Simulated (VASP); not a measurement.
Computed with PBEsol GGA, VASP's PBE PAW potentials (set 64) (plane waves; VASP).

A VASP calculation is set up with these files.

**INCAR**
```
! general
SYSTEM   =  Rb
PREC     =  Accurate
ENCUT    =  500   ! plane-wave cut-off (eV)
LREAL    =  .FALSE.   ! projection in real space or not
LASPH    =  .TRUE.   ! aspherical one-centre terms

! electronic loop
EDIFF    =  1E-6   ! SCF stop (eV)
NELM     =  100
ALGO     =  Normal   ! blocked Davidson
LMAXMIX  =  4   ! l cut-off of mixed one-centre charges

! smearing
ISMEAR   =  1
SIGMA    =  0.1   ! width (eV)

! functional
GGA      =  PS   ! PBEsol

! ions
IBRION   =  2
NSW      =  40   ! most ionic steps
ISIF     =  3   ! ions, shape and volume
EDIFFG   =  -0.02   ! ionic stop
PSTRESS  =  100   ! kbar

! output
LWAVE    =  .FALSE.
LCHARG   =  .FALSE.
```

**POSCAR**
```
Rb
1
   -2.1159188246     2.1159188246     2.1159188246
    2.1159188246    -2.1159188246     2.1159188246
    2.1159188246     2.1159188246    -2.1159188246
Rb
1
Direct
  0.0000000000   0.0000000000   0.0000000000
```

File KPOINTS:
```
Automatic mesh
0
Gamma
12 12 12
0 0 0
```

POTCAR, in this order: Rb_sv (PBE.64 set). Program: vasp_std.

Output

**OSZICAR**
```
       N       E                     dE             d eps       ncg     rms          rms(c)
DAV:   1     0.336892824725E+02    0.33689E+02   -0.41960E+03  1152   0.913E+02
DAV:   2     0.526343386256E+00   -0.33163E+02   -0.32707E+02  1448   0.141E+02
DAV:   3    -0.211117260137E+00   -0.73746E+00   -0.73536E+00  1512   0.251E+01
DAV:   4    -0.223764517250E+00   -0.12647E-01   -0.12645E-01  1816   0.215E+00
DAV:   5    -0.223845456900E+00   -0.80940E-04   -0.80940E-04  1608   0.125E-01    0.320E+00
DAV:   6    -0.207197346804E+00    0.16648E-01   -0.28089E-02  1376   0.117E+00    0.205E+00
DAV:   7    -0.205079288844E+00    0.21181E-02   -0.36100E-02  1656   0.136E+00    0.400E-01
DAV:   8    -0.205010563077E+00    0.68726E-04   -0.29273E-03  1432   0.496E-01    0.323E-02
DAV:   9    -0.204999944387E+00    0.10619E-04   -0.77504E-05  1712   0.718E-02    0.227E-02
DAV:  10    -0.205000016955E+00   -0.72568E-07   -0.59829E-06  1568   0.196E-02
   1 F= 0.21600831E+01 E0= 0.21603900E+01  d E =0.216008E+01
       N       E                     dE             d eps       ncg     rms          rms(c)
DAV:   1    -0.188989879164E+00    0.16010E-01   -0.10207E-01  1224   0.244E+00    0.317E-01
DAV:   2    -0.185549332839E+00    0.34405E-02   -0.84203E-03  1280   0.834E-01    0.149E-01
DAV:   3    -0.184661583890E+00    0.88775E-03   -0.50853E-03  1736   0.462E-01    0.349E-02
DAV:   4    -0.184687130591E+00   -0.25547E-04   -0.64439E-05  1304   0.841E-02    0.188E-02
DAV:   5    -0.184717596629E+00   -0.30466E-04   -0.40695E-05  1608   0.636E-02    0.111E-02
DAV:   6    -0.184714506480E+00    0.30901E-05   -0.66389E-06  1800   0.281E-02    0.645E-03
DAV:   7    -0.184716994749E+00   -0.24883E-05   -0.82200E-06  1680   0.302E-02    0.267E-04
DAV:   8    -0.184716992422E+00    0.23271E-08   -0.20615E-08   648   0.135E-03
   2 F= 0.21597447E+01 E0= 0.21600115E+01  d E =-.338482E-03
```

File OUTCAR:
```
------------------------ aborting loop because EDIFF is reached ----------------------------------------
  FORCE on cell =-STRESS in cart. coord.  units (eV):
  Direction    XX          YY          ZZ          XY          YZ          ZX
  --------------------------------------------------------------------------------------
  Total        2.3314155      2.3314155      2.3314155     -0.0000000     -0.0000000     -0.0000000
  in kB       99.4435328     99.4435328     99.4435328     -0.0000000     -0.0000000     -0.0000000
  external PRESSURE =      -0.5564672 kB  Pullay stress =     100.0000000 kB
  volume of cell :       37.56
      direct lattice vectors                 reciprocal lattice vectors
    -2.109751196  2.109751196  2.109751196     0.000000000  0.236994770  0.236994770
     2.109751196 -2.109751196  2.109751196     0.236994770  0.000000000  0.236994770
     2.109751196  2.109751196 -2.109751196     0.236994770  0.236994770  0.000000000
 POSITION                                       TOTAL-FORCE (eV/Angst)
 -----------------------------------------------------------------------------------
     -0.00000      0.00000      0.00000         0.000000      0.000000      0.000000
 -----------------------------------------------------------------------------------
    total drift:                                0.000000     -0.000000      0.000000
  FREE ENERGIE OF THE ION-ELECTRON SYSTEM (eV)
  ---------------------------------------------------
  free  energy   TOTEN  =        -0.1847169924 eV

  energy  without entropy=       -0.1839163896  energy(sigma->0) =       -0.18445012
  enthalpy is  TOTEN    =         2.1597446624 eV   P V=        2.3444616548

 reached required accuracy - stopping structural energy minimisation
```
(Selected blocks of OUTCAR.)

File CONTCAR:
```
Rb
   1.00000000000000
    -2.1097511956195141    2.1097511956195141    2.1097511956195141
     2.1097511956195141   -2.1097511956195141    2.1097511956195141
     2.1097511956195141    2.1097511956195141   -2.1097511956195141
  Rb
     1
Direct
     0.0000000000000000    0.0000000000000000    0.0000000000000000
```

### OUTCAR
```
 val. band max:        3.0470900084   @ k =  -0.4167   0.5000   0.0833

 cond. band min:       3.0890610620   @ k =  -0.4167   0.4167   0.4167


 Fermi energy:         3.0585427702

 k-point     1 :       0.0000    0.0000    0.0000
  band No.  band energies     occupation
      1     -26.0372      2.00000
      2      -9.5125      2.00000
      3      -9.5125      2.00000
      4      -9.5125      2.00000
      5      -0.0339      2.00000
      6       7.2543      0.00000
      7       7.2543      0.00000
      8       7.2543      0.00000

 k-point     2 :       0.0833    0.0000    0.0000
  band No.  band energies     occupation
      1     -26.0252      2.00000
      2      -9.6192      2.00000
      3      -9.5398      2.00000
      4      -9.5143      2.00000
      5       0.1844      2.00000
      6       7.0329      0.00000
      7       7.0884      0.00000
      8       7.4641      0.00000

 k-point     3 :       0.1667    0.0000    0.0000
  band No.  band energies     occupation
      1     -25.9922      2.00000
      2      -9.8950      2.00000
      3      -9.6134      2.00000
      4      -9.5192      2.00000
      5       0.7721      2.00000
      6       6.4552      0.00000
      7       6.5349      0.00000
      8       8.0817      0.00000

 k-point     4 :       0.2500    0.0000    0.0000
  band No.  band energies     occupation
      1     -25.9465      2.00000
      2     -10.2408      2.00000
      3      -9.7111      2.00000
      4      -9.5261      2.00000
      5       1.5445      2.00000
      6       5.7282      0.00000
      7       6.0037      0.00000
      8       8.9398      0.00000

 k-point     5 :       0.3333    0.0000    0.0000
  band No.  band energies     occupation
      1     -25.9002      2.00000
      2     -10.5588      2.00000
      3      -9.8058      2.00000
      4      -9.5333      2.00000
      5       2.2089      2.00000
      6       5.3876      0.00000
      7       5.5722      0.00000
...
```

The crystal is elemental Rb, held in the bcc structure, although real rubidium is fcc at this pressure. This run relaxes it under an external pressure of 10 GPa. Symmetry was kept, so distortions that lower it aren't found. Rb is a metal here: the separate valence and conduction band edges in OUTCAR come from the finite k-mesh and aren't a gap.
